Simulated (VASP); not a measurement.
# NaNF6 (I4/m) in VASP: single point with PBEsol

Aim: the single point of NaNF6 with PBEsol.

All numbers are computed with VASP 6.6.1; they aren't measurements. Logs are shortened: lines on timing, memory, paths and dates and some standing lists are left out, and cuts for length are marked.

**1. The cell of the first run**

The structure is tetragonal, space group I4/m (No. 87). Conventional cell: a = 5.499 Å, b = 5.499 Å, c = 7.777 Å, α = 90.00°, β = 90.00°, γ = 90.00°. Na (site symmetry 4/m) has 6 F at 2.33 to 2.34 Å within 3.1 Å. N (site symmetry 4/m) has 6 F at 1.55 to 1.57 Å within 2.1 Å. F (site symmetry m) has 1 N at 1.57 Å within 2.1 Å. Within 2.1 Å of F (site symmetry 4) lie 1 N at 1.55 Å.

**2. Single point, PBEsol (atoms displaced along a vibrational mode)**

The input, INCAR:

```
SYSTEM = NaNF6
ALGO = Normal
EDIFF = 1E-7
ENCUT = 520
GGA = PS
ISIF = 2
ISMEAR = 0
LASPH = .True.
LCHARG = .True.
LELF = .True.
LREAL = .False.
LVHAR = .True.
LWAVE = .False.
NBANDS = 37
NELM = 80
PREC = Accurate
SIGMA = 0.02
```

The input, KPOINTS:

```
k-points
0
Gamma
  6 6 6
  0 0 0
```

The input, POSCAR:

```
NaNF6
1.0
    0.0000000000      3.8883187031      3.8883187031
    3.8883187031      0.0000000000      3.8883187031
    3.8883187031      3.8883187031      0.0000000000
Na N F
1 1 6
Direct
    0.5000000000      0.5000000000      0.5000000000
    0.0000000000      0.0000000000      0.0000000000
    0.8284268574      0.2281528668      0.1715731426
    0.1998630047      0.8001369953      0.1998630047
    0.1715731426      0.7718471332      0.8284268574
    0.8001369953      0.1998630047      0.8001369953
    0.2281528668      0.1715731426      0.7718471332
    0.7718471332      0.8284268574      0.2281528668
```

Potentials or basis: VASP PAW PBE potentials, release 64 (Na_pv, N, F).

Command:

```console
> cat potpaw_PBE.64/Na_pv/POTCAR potpaw_PBE.64/N/POTCAR potpaw_PBE.64/F/POTCAR > POTCAR
> mpirun -np 1 vasp_std > vasp.out
```

OUTCAR:

```text
SYSTEM = NaNF6
   EDIFF = 1E-7
   ENCUT = 520
   GGA = PS
   ISIF = 2
   ISMEAR = 0
   LASPH = .True.
   LREAL = .False.
   NELM = 80
   PREC = Accurate

 ion  position               nearest neighbor table
   1  0.500  0.500  0.500-   4 2.33   6 2.33   5 2.34   3 2.34   7 2.34   8 2.34
   2  0.000  0.000  0.000-   4 1.55   6 1.55   5 1.57   3 1.57   7 1.57   8 1.57
   3  0.828  0.228  0.172-   2 1.57   1 2.34
   4  0.200  0.800  0.200-   2 1.55   1 2.33
   5  0.172  0.772  0.828-   2 1.57   1 2.34
   6  0.800  0.200  0.800-   2 1.55   1 2.33
   7  0.228  0.172  0.772-   2 1.57   1 2.34
   8  0.772  0.828  0.228-   2 1.57   1 2.34

  LATTYP: Found a face centered cubic cell.
 ALAT       =     7.7766374062

  Lattice vectors:

 A1 = (   0.0000000000,   3.8883187031,   3.8883187031)
 A2 = (   3.8883187031,   0.0000000000,   3.8883187031)
 A3 = (   3.8883187031,   3.8883187031,   0.0000000000)

Analysis of symmetry for initial positions (statically):
=====================================================================
 Subroutine PRICEL returns:
 Original cell was already a primitive cell.

 Routine SETGRP: Setting up the symmetry group for a
 face centered cubic supercell.

 Subroutine GETGRP returns: Found  8 space group operations
 (whereof  8 operations were pure point group operations)
 out of a pool of 48 trial point group operations.

The static configuration has the point symmetry C_4h.

Analysis of symmetry for dynamics (positions and initial velocities):
=====================================================================
 Subroutine PRICEL returns:
 Original cell was already a primitive cell.

 Routine SETGRP: Setting up the symmetry group for a
 face centered cubic supercell.

 Subroutine GETGRP returns: Found  8 space group operations
 (whereof  8 operations were pure point group operations)
 out of a pool of 48 trial point group operations.

The dynamic configuration has the point symmetry C_4h.

 Subroutine INISYM returns: Found  8 space group operations
 (whereof  8 operations are pure point group operations),
 and found     1 'primitive' translations

----------------------------------------------------------------------------------------

                                     Primitive cell

  volume of cell :     117.5752

  direct lattice vectors                    reciprocal lattice vectors
     0.000000000  3.888318703  3.888318703    -0.128590282  0.128590282  0.128590282
     3.888318703  0.000000000  3.888318703     0.128590282 -0.128590282  0.128590282
     3.888318703  3.888318703  0.000000000     0.128590282  0.128590282 -0.128590282

  length of vectors
     5.498913045  5.498913045  5.498913045     0.222724902  0.222724902  0.222724902

  position of ions in fractional coordinates (direct lattice)
     0.500000000  0.500000000  0.500000000
     0.000000000  0.000000000  0.000000000
     0.828426857  0.228152867  0.171573143
     0.199863005  0.800136995  0.199863005
     0.171573143  0.771847133  0.828426857
     0.800136995  0.199863005  0.800136995
     0.228152867  0.171573143  0.771847133
     0.771847133  0.828426857  0.228152867

  ion indices of the primitive-cell ions
   primitive index   ion index
                 1           1
                 2           2
                 3           3
                 4           4
                 5           5
                 6           6
                 7           7
                 8           8

----------------------------------------------------------------------------------------

 KPOINTS: k-points

Automatic generation of k-mesh.
 Grid dimensions read from file:
 generate k-points for:    6    6    6

 Generating k-lattice:

  Cartesian coordinates                     Fractional coordinates (reciprocal lattice)
    -0.021431714  0.021431714  0.021431714     0.166666667  0.000000000  0.000000000
     0.021431714 -0.021431714  0.021431714     0.000000000  0.166666667  0.000000000
     0.021431714  0.021431714 -0.021431714     0.000000000  0.000000000  0.166666667

  Length of vectors
     0.037120817  0.037120817  0.037120817

  Shift w.r.t. Gamma in fractional coordinates (k-lattice)
     0.000000000  0.000000000  0.000000000

 Subroutine IBZKPT returns following result:
 ===========================================

 Found     36 irreducible k-points:

 Following reciprocal coordinates:
            Coordinates               Weight
  0.000000  0.000000  0.000000      1.000000
  0.166667  0.000000  0.000000      8.000000
  0.333333  0.000000  0.000000      8.000000
  0.500000  0.000000  0.000000      4.000000
  0.166667  0.166667  0.000000      4.000000
  0.166667  0.000000  0.166667      2.000000
[... 16 lines left out ...]
 -0.333333  0.333333  0.000000      8.000000
  0.333333  0.000000 -0.333333      4.000000
 [... further k-points ...]
   k-points           NKPTS =     36   k-points in BZ     NKDIM =     36   number of bands    NBANDS=     37
   number of dos      NEDOS =    301   number of ions     NIONS =      8
   total plane-waves  NPLWV =  74088
   dimension x,y,z NGX =    42 NGY =   42 NGZ =   42
   dimension x,y,z NGXF=    84 NGYF=   84 NGZF=   84
   ions per type =               1   1   6
   NGX,Y,Z   is equivalent  to a cutoff of  12.70, 12.70, 12.70 a.u.
   NGXF,Y,Z  is equivalent  to a cutoff of  25.40, 25.40, 25.40 a.u.
 SYSTEM =  NaNF6
   PREC   = accura    normal or accurate (medium, high low for compatibility)
   ISTART =      0    job   : 0-new  1-cont  2-samecut
   ICHARG =      2    charge: 1-file 2-atom 10-const
   ISPIN  =      1    spin polarized calculation?
   LNONCOLLINEAR =      F non collinear calculations
   LSORBIT =      F    spin-orbit coupling
   LASPH  =      T    aspherical Exc in radial PAW
   ENCUT  =  520.0 eV  38.22 Ry    6.18 a.u.  10.22 10.22 10.22*2*pi/ulx,y,z
   NELM   =     80;   NELMIN=  2; NELMDL= -5     # of ELM steps
   EDIFF  = 0.1E-06   stopping-criterion for ELM
   LREAL  =      F    real-space projection
   EDIFFG = 0.1E-05   stopping-criterion for IOM
   NSW    =      0    number of steps for IOM
   IBRION =     -1    ionic relax: 0-MD 1-quasi-New 2-CG
   NFREE  =      0    steps in history (QN), initial steepest desc. (CG)
   ISIF   =      2    stress and relaxation
   ISYM   =      2    0-nonsym 1-usesym 2-fastsym
   POTIM  = 0.5000    time-step for ionic-motion
   TEBEG  =    0.0;   TEEND  =   0.0 temperature during run
   PSTRESS=    0.0 pullay stress
   NELECT =      54.0000    total number of electrons
   NUPDOWN=      -1.0000    fix difference up-down
   EMIN   =  10.00;   EMAX   =-10.00  energy-range for DOS
   EFERMI =   0.00;   METHOD = LEGACY
   ISMEAR =     0;   SIGMA  =   0.02  broadening in eV -4-tet -1-fermi 0-gaus
   EFERMI_NEDOS =   21; number of points for ismear=-14 and -15
   IALGO  =     38    algorithm
   IMIX   =      4    mixing-type and parameters
     AMIX     =   0.40;   BMIX     =  1.00
     AMIX_MAG =   1.60;   BMIX_MAG =  1.00
  volume/ion in A,a.u.               =      14.70        99.18
  Fermi-wavevector in a.u.,A,eV,Ry     =   1.263090  2.386894 21.706679  1.595396
  Thomas-Fermi vector in A             =   2.396465
   LORBIT       =      0    0 simple, 1 ext, 2 COOP (PROOUT), +10 PAW based schemes
   GGA     = PS    functional components
   LHFCALC =     F    Hartree Fock is set to
   AEXX    =    0.0000 exact exchange contribution
   IVDW    =     0    specifies the selected vdW correction
   LEPSILON=     F    determine dielectric tensor
   LRPA    =     F    only Hartree local field effects (RPA)
 non-spin polarized calculation
 Gauss-broadening in eV      SIGMA  =   0.02
  energy-cutoff  :      520.00
  volume of cell :      117.58
 maximum number of plane-waves:      3218
 NGX is ok and might be reduce to    42
   NGX = 21   NGY = 21   NGZ = 21

 number of electron      54.0000011 magnetization

 Free energy of the ion-electron system (eV)
  ---------------------------------------------------
  ext. energy  EPLUGINS =         0.00000000
  ---------------------------------------------------
  free energy    TOTEN  =       -27.12926316 eV

  energy without entropy =      -27.12926316  energy(sigma->0) =      -27.12926316

 E-fermi :  -3.7916     XC(G=0):  -7.8017

 val. band max:       -3.8902732708   @ k =   0.0000   0.0000   0.0000
 cond. band min:      -2.1403278830   @ k =   0.0000   0.0000   0.0000
 fundamental gap:      1.7499453878
 Fermi energy:        -3.7916172163

 k-point     1 :       0.0000    0.0000    0.0000
  band No.  band energies     occupation
      1     -28.4481      2.00000
      2     -25.4032      2.00000
      3     -25.2452      2.00000
      4     -25.2452      2.00000
      5     -24.0643      2.00000
      6     -24.0133      2.00000
[... 29 lines left out ...]
     36      10.6095      0.00000
     37      10.9554      0.00000

 k-point     2 :       0.1667    0.0000    0.0000
  band No.  band energies     occupation
      1     -28.4451      2.00000
      2     -25.3968      2.00000
      3     -25.2423      2.00000
      4     -25.2344      2.00000
      5     -24.1274      2.00000
      6     -24.0813      2.00000
[... 29 lines left out ...]
     36      10.3200      0.00000
     37      10.9752      0.00000

 k-point     3 :       0.3333    0.0000    0.0000
  band No.  band energies     occupation
      1     -28.4390      2.00000
      2     -25.3845      2.00000
      3     -25.2346      2.00000
      4     -25.2113      2.00000
      5     -24.2228      2.00000
      6     -24.1793      2.00000
[... 29 lines left out ...]
     36      10.0174      0.00000
     37      10.9255      0.00000
[... 761 lines left out ...]
 k-point    23 :      -0.3333    0.3333    0.0000
  band No.  band energies     occupation
      1     -28.4293      2.00000
      2     -25.3864      2.00000
      3     -25.2607      2.00000
      4     -25.2280      2.00000
      5     -24.2131      2.00000
      6     -24.1148      2.00000
[... 29 lines left out ...]
     36       9.8401      0.00000
     37      11.7325      0.00000

 k-point    24 :       0.3333    0.0000   -0.3333
  band No.  band energies     occupation
      1     -28.4294      2.00000
      2     -25.4155      2.00000
      3     -25.2395      2.00000
      4     -25.2145      2.00000
      5     -24.1778      2.00000
      6     -24.1563      2.00000
[... 29 lines left out ...]
     36       9.9254      0.00000
     37      11.7059      0.00000

 [... further k-points ...]

------------------------ aborting loop because EDIFF is reached ----------------------------------------

  FORCE on cell =-STRESS in cart. coord.  units (eV):
  Direction    XX          YY          ZZ          XY          YZ          ZX
  --------------------------------------------------------------------------------------
  -------------------------------------------------------------------------------------
  Total       -0.9345444     -0.3549797     -0.9345444      0.0000000     -0.0000000      0.0000029
  in kB      -12.7348834     -4.8372494    -12.7348834      0.0000000     -0.0000000      0.0000394
  external PRESSURE =     -10.1023387 kB  Pullay stress =       0.0000000 kB

 VOLUME and BASIS-vectors are now :
 -----------------------------------------------------------------------------
  energy-cutoff  :      520.00
  volume of cell :      117.58
      direct lattice vectors                 reciprocal lattice vectors
     0.000000000  3.888318703  3.888318703    -0.128590282  0.128590282  0.128590282
     3.888318703  0.000000000  3.888318703     0.128590282 -0.128590282  0.128590282
     3.888318703  3.888318703  0.000000000     0.128590282  0.128590282 -0.128590282

 POSITION                                       TOTAL-FORCE (eV/Angst)
 -----------------------------------------------------------------------------------
      3.88832      3.88832      3.88832         0.000000     -0.000000     -0.000000
      0.00000      0.00000      0.00000         0.000000     -0.000000     -0.000000
      1.55426      3.88832      4.10832        -0.155249      0.000000      0.041919
      3.88832      1.55426      3.88832         0.000000     -0.036161     -0.000000
      6.22238      3.88832      3.66832         0.155249      0.000000     -0.041919
      3.88832      6.22238      3.88832         0.000000      0.036161     -0.000000
      3.66832      3.88832      1.55426        -0.041919      0.000000     -0.155249
      4.10832      3.88832      6.22238         0.041919      0.000000      0.155249
 -----------------------------------------------------------------------------------
    total drift:                                0.000000      0.000000     -0.000000

  FREE ENERGIE OF THE ION-ELECTRON SYSTEM (eV)
  ---------------------------------------------------
  free  energy   TOTEN  =       -27.1292631583 eV

  energy  without entropy=      -27.1292631583  energy(sigma->0) =      -27.12926316
```

Wall time 6.7 min (1 thread of Intel Xeon Platinum 8259CL at 2.50GHz (Skylake/Cascade Lake), shared host); peak memory 0.32 GiB.

Results:

```
Free energy            : -27.1293 eV
Pressure               : -1.0 GPa
Largest force          : 0.161 eV/Å
Band gap on the k mesh : 1.75 eV
```

Forces in eV/Å, atoms in the order of the input:
```
Na   0.000  0.000  0.000
N    0.000  0.000  0.000
F   -0.155  0.000  0.042
F    0.000 -0.036  0.000
F    0.155  0.000 -0.042
F    0.000  0.036  0.000
F   -0.042  0.000 -0.155
F    0.042  0.000  0.155
```

Levels at points of the mesh, in eV from the valence-band top:
```tsv
k point	band 24	band 25	band 26	band 27	band 28	band 29	band 30	band 31
(0.00, 0.00, 0.00)	-1.00	-0.05	0.00	0.00	1.75	5.40	5.40	5.62
(0.50, 0.00, 0.00)	-0.96	-0.13	-0.11	-0.08	2.24	5.11	5.60	5.79
(0.50, 0.50, 0.00)	-1.04	-0.23	-0.18	0.00	2.28	5.50	5.60	5.74
(0.50, 0.00, 0.50)	-1.02	-0.22	-0.22	-0.04	2.31	5.51	5.51	5.83
```

Caveat: the cell differs from its parent crystal (atoms displaced along a vibrational mode); the PAW data sets were made with another functional, which shifts forces and pressure a little. A k mesh can miss the band edges.
